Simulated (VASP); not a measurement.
OSZICAR of a VASP run on CdI₂ (space group P-3m1):

OSZICAR:
```
...
DAV:   8    -0.547785113490E+01    0.15346E-02   -0.34253E-02   622   0.206E+00    0.452E-01
DAV:   9    -0.547774177252E+01    0.10936E-03   -0.27762E-03   682   0.556E-01    0.144E-01
DAV:  10    -0.547778223393E+01   -0.40461E-04   -0.23416E-04   665   0.149E-01    0.357E-02
DAV:  11    -0.547779193143E+01   -0.96975E-05   -0.16660E-05   715   0.357E-02    0.127E-02
DAV:  12    -0.547779341401E+01   -0.14826E-05   -0.21528E-06   589   0.127E-02    0.548E-03
DAV:  13    -0.547779327258E+01    0.14143E-06   -0.54820E-07   411   0.521E-03
   1 F= -.54777933E+01 E0= -.54777933E+01  d E =-.547779E+01
       N       E                     dE             d eps       ncg     rms          rms(c)
DAV:   1    -0.632926522280E+01   -0.85147E+00   -0.18652E+01   596   0.423E+01    0.701E+00
DAV:   2    -0.564581648765E+01    0.68345E+00   -0.15063E+00   583   0.139E+01    0.254E+00
DAV:   3    -0.553987037395E+01    0.10595E+00   -0.20868E-01   614   0.373E+00    0.218E+00
DAV:   4    -0.551619658492E+01    0.23674E-01   -0.35402E-02   587   0.110E+00    0.791E-01
DAV:   5    -0.551390364523E+01    0.22929E-02   -0.95299E-03   670   0.788E-01    0.236E-01
DAV:   6    -0.551392623239E+01   -0.22587E-04   -0.72613E-04   652   0.244E-01    0.890E-02
DAV:   7    -0.551392932528E+01   -0.30929E-05   -0.45622E-05   693   0.504E-02    0.124E-02
DAV:   8    -0.551393107226E+01   -0.17470E-05   -0.65260E-06   626   0.177E-02    0.326E-03
DAV:   9    -0.551393159088E+01   -0.51862E-06   -0.71087E-07   495   0.469E-03
   2 F= -.55139316E+01 E0= -.55139316E+01  d E =-.361383E-01
       N       E                     dE             d eps       ncg     rms          rms(c)
DAV:   1    -0.554205858272E+01   -0.28128E-01   -0.58886E-01   603   0.716E+00    0.111E+00
DAV:   2    -0.551937033820E+01    0.22688E-01   -0.55106E-02   602   0.262E+00    0.388E-01
DAV:   3    -0.551606925080E+01    0.33011E-02   -0.79075E-03   610   0.698E-01    0.319E-01
DAV:   4    -0.551559313301E+01    0.47612E-03   -0.85485E-04   620   0.156E-01    0.953E-02
DAV:   5    -0.551555976993E+01    0.33363E-04   -0.24261E-04   647   0.154E-01    0.488E-02
DAV:   6    -0.551556159089E+01   -0.18210E-05   -0.22282E-05   703   0.492E-02    0.864E-03
DAV:   7    -0.551556001488E+01    0.15760E-05   -0.27324E-06   509   0.157E-02    0.431E-03
DAV:   8    -0.551556005825E+01   -0.43362E-07   -0.40494E-07   327   0.582E-03
   3 F= -.55155601E+01 E0= -.55155601E+01  d E =-.377668E-01
       N       E                     dE             d eps       ncg     rms          rms(c)
DAV:   1    -0.551969561165E+01   -0.41356E-02   -0.13178E-01   580   0.269E+00    0.357E-01
DAV:   2    -0.551815759583E+01    0.15380E-02   -0.76100E-03   624   0.855E-01    0.107E-01
DAV:   3    -0.551788192380E+01    0.27567E-03   -0.64479E-04   722   0.201E-01    0.839E-02
DAV:   4    -0.551782353821E+01    0.58386E-04   -0.92150E-05   637   0.518E-02    0.324E-02
DAV:   5    -0.551781659463E+01    0.69436E-05   -0.16778E-05   802   0.323E-02    0.153E-02
DAV:   6    -0.551781647571E+01    0.11892E-06   -0.13204E-06   373   0.953E-03
   4 F= -.55178165E+01 E0= -.55178165E+01  d E =-.225642E-02
       N       E                     dE             d eps       ncg     rms          rms(c)
DAV:   1    -0.553961070492E+01   -0.21794E-01   -0.11791E+00   579   0.805E+00    0.107E+00
DAV:   2    -0.552592064530E+01    0.13690E-01   -0.67753E-02   622   0.254E+00    0.326E-01
DAV:   3    -0.552344967850E+01    0.24710E-02   -0.57316E-03   721   0.600E-01    0.255E-01
DAV:   4    -0.552294289500E+01    0.50678E-03   -0.83834E-04   628   0.158E-01    0.101E-01
DAV:   5    -0.552289260199E+01    0.50293E-04   -0.16251E-04   810   0.976E-02    0.464E-02
DAV:   6    -0.552289381913E+01   -0.12171E-05   -0.12984E-05   615   0.291E-02    0.114E-02
DAV:   7    -0.552289471492E+01   -0.89579E-06   -0.14370E-06   486   0.994E-03
   5 F= -.55228947E+01 E0= -.55228947E+01  d E =-.733466E-02
       N       E                     dE             d eps       ncg     rms          rms(c)
DAV:   1    -0.559091965947E+01   -0.68026E-01   -0.46673E+00   579   0.160E+01    0.215E+00
DAV:   2    -0.553777306146E+01    0.53147E-01   -0.26680E-01   622   0.501E+00    0.675E-01
DAV:   3    -0.552790987767E+01    0.98632E-02   -0.22493E-02   737   0.119E+00    0.519E-01
DAV:   4    -0.552579134178E+01    0.21185E-02   -0.34414E-03   620   0.326E-01    0.213E-01
DAV:   5    -0.552557777302E+01    0.21357E-03   -0.68743E-04   816   0.191E-01    0.960E-02
DAV:   6    -0.552558530471E+01   -0.75317E-05   -0.54477E-05   630   0.583E-02    0.226E-02
DAV:   7    -0.552558636721E+01   -0.10625E-05   -0.54886E-06   656   0.181E-02    0.919E-03
DAV:   8    -0.552558714129E+01   -0.77409E-06   -0.89502E-07   465   0.578E-03
   6 F= -.55255871E+01 E0= -.55255871E+01  d E =-.100271E-01
       N       E                     dE             d eps       ncg     rms          rms(c)
DAV:   1    -0.553883621744E+01   -0.13250E-01   -0.87575E-01   578   0.655E+00    0.769E-01
DAV:   2    -0.553135839937E+01    0.74778E-02   -0.28536E-02   589   0.158E+00    0.312E-01
DAV:   3    -0.552871550037E+01    0.26429E-02   -0.31909E-03   671   0.435E-01    0.197E-01
DAV:   4    -0.552796242395E+01    0.75308E-03   -0.14277E-03   662   0.279E-01    0.609E-02
DAV:   5    -0.552796891748E+01   -0.64935E-05   -0.10861E-04   602   0.847E-02    0.329E-02
DAV:   6    -0.552797461213E+01   -0.56946E-05   -0.12975E-05   678   0.268E-02    0.784E-03
DAV:   7    -0.552797589887E+01   -0.12867E-05   -0.14228E-06   526   0.114E-02    0.342E-03
DAV:   8    -0.552797647428E+01   -0.57541E-06   -0.42307E-07   406   0.404E-03
   7 F= -.55279765E+01 E0= -.55279765E+01  d E =-.238933E-02
       N       E                     dE             d eps       ncg     rms          rms(c)
DAV:   1    -0.556557192869E+01   -0.37596E-01   -0.29354E+00   578   0.120E+01    0.141E+00
DAV:   2    -0.554100797931E+01    0.24564E-01   -0.94613E-02   589   0.285E+00    0.573E-01
DAV:   3    -0.553219864386E+01    0.88093E-02   -0.10132E-02   679   0.763E-01    0.362E-01
DAV:   4    -0.552953347875E+01    0.26652E-02   -0.50620E-03   644   0.508E-01    0.114E-01
DAV:   5    -0.552956173924E+01   -0.28260E-04   -0.37023E-04   625   0.155E-01    0.592E-02
DAV:   6    -0.552958361814E+01   -0.21879E-04   -0.41498E-05   667   0.466E-02    0.136E-02
DAV:   7    -0.552958848879E+01   -0.48706E-05   -0.48812E-06   699   0.189E-02    0.625E-03
DAV:   8    -0.552959030312E+01   -0.18143E-05   -0.13486E-06   467   0.670E-03    0.272E-03
DAV:   9    -0.552959113071E+01   -0.82759E-06   -0.76911E-07   493   0.517E-03
   8 F= -.55295911E+01 E0= -.55295911E+01  d E =-.400399E-02
       N       E                     dE             d eps       ncg     rms          rms(c)
DAV:   1    -0.552975304772E+01   -0.16274E-03   -0.12532E-02   578   0.776E-01    0.892E-02
DAV:   2    -0.552964769550E+01    0.10535E-03   -0.40469E-04   589   0.186E-01    0.368E-02
DAV:   3    -0.552961000993E+01    0.37686E-04   -0.48114E-05   671   0.531E-02    0.233E-02
DAV:   4    -0.552960055211E+01    0.94578E-05   -0.20207E-05   670   0.326E-02    0.700E-03
DAV:   5    -0.552960064319E+01   -0.91079E-07   -0.13615E-06   377   0.952E-03
   9 F= -.55296006E+01 E0= -.55296006E+01  d E =-.401350E-02
       N       E                     dE             d eps       ncg     rms          rms(c)
DAV:   1    -0.553022003597E+01   -0.61948E-03   -0.54136E-02   582   0.159E+00    0.161E-01
DAV:   2    -0.552997534522E+01    0.24469E-03   -0.28524E-03   726   0.460E-01    0.857E-02
DAV:   3    -0.552988877115E+01    0.86574E-04   -0.11997E-04   631   0.873E-02    0.604E-02
DAV:   4    -0.552985164142E+01    0.37130E-04   -0.52678E-05   629   0.463E-02    0.185E-02
DAV:   5    -0.552984891350E+01    0.27279E-05   -0.53152E-06   691   0.167E-02    0.911E-03
DAV:   6    -0.552984897264E+01   -0.59138E-07   -0.63050E-07   388   0.606E-03
  10 F= -.55298490E+01 E0= -.55298490E+01  d E =-.248329E-03
       N       E                     dE             d eps       ncg     rms          rms(c)
DAV:   1    -0.552985004538E+01   -0.11319E-05   -0.76015E-05   582   0.594E-02    0.571E-03
DAV:   2    -0.552984968943E+01    0.35595E-06   -0.40018E-06   613   0.171E-02
  11 F= -.55298497E+01 E0= -.55298497E+01  d E =-.249046E-03
       N       E                     dE             d eps       ncg     rms          rms(c)
DAV:   1    -0.553167683666E+01   -0.18268E-02   -0.57986E-02   582   0.202E+00    0.284E-01
DAV:   2    -0.553027334986E+01    0.14035E-02   -0.39864E-03   602   0.660E-01    0.101E-01
DAV:   3    -0.553005027147E+01    0.22308E-03   -0.49316E-04   719   0.172E-01    0.758E-02
DAV:   4    -0.553001732203E+01    0.32949E-04   -0.54709E-05   619   0.455E-02    0.283E-02
DAV:   5    -0.553001639720E+01    0.92482E-06   -0.13292E-05   684   0.311E-02    0.104E-02
DAV:   6    -0.553001671571E+01   -0.31851E-06   -0.10694E-06   312   0.991E-03
  12 F= -.55300167E+01 E0= -.55300167E+01  d E =-.167026E-03
       N       E                     dE             d eps       ncg     rms          rms(c)
DAV:   1    -0.553071446393E+01   -0.69807E-03   -0.23883E-02   582   0.130E+00    0.183E-01
DAV:   2    -0.553013831659E+01    0.57615E-03   -0.16314E-03   602   0.423E-01    0.642E-02
DAV:   3    -0.553004754235E+01    0.90774E-04   -0.20178E-04   727   0.110E-01    0.484E-02
DAV:   4    -0.553003525346E+01    0.12289E-04   -0.22479E-05   619   0.292E-02    0.182E-02
DAV:   5    -0.553003548898E+01   -0.23552E-06   -0.54846E-06   607   0.199E-02
  13 F= -.55300355E+01 E0= -.55300355E+01  d E =-.185800E-03
```

Question: Which electronic solver shows in the log?

Answer: It is blocked Davidson (ALGO = Normal, or the opening steps of other solvers). The INCAR had ALGO = Normal.

Question: Can the final energy be trusted as converged?

Answer: The run converged. It stopped with EDIFF = 1E-6, NELM = 100, NSW = 50 and EDIFFG = -0.01 after 13 ionic steps (PBE GGA, plane waves, VASP's PBE PAW potentials (set 64)). At this cut-off the stress carries a Pulay error, which pulls relaxed volumes low. Energy and stress use the plane-wave basis of the starting cell.

The structure is a typed CdI2 crystal (P-3m1). This run relaxes it. Symmetry was kept, so distortions that lower it aren't found. The run is one of a series of settings (EDIFFG = -0.01, IBRION = 2, ISIF = 3, NSW = 50 against the base run), some of them coarse on purpose.
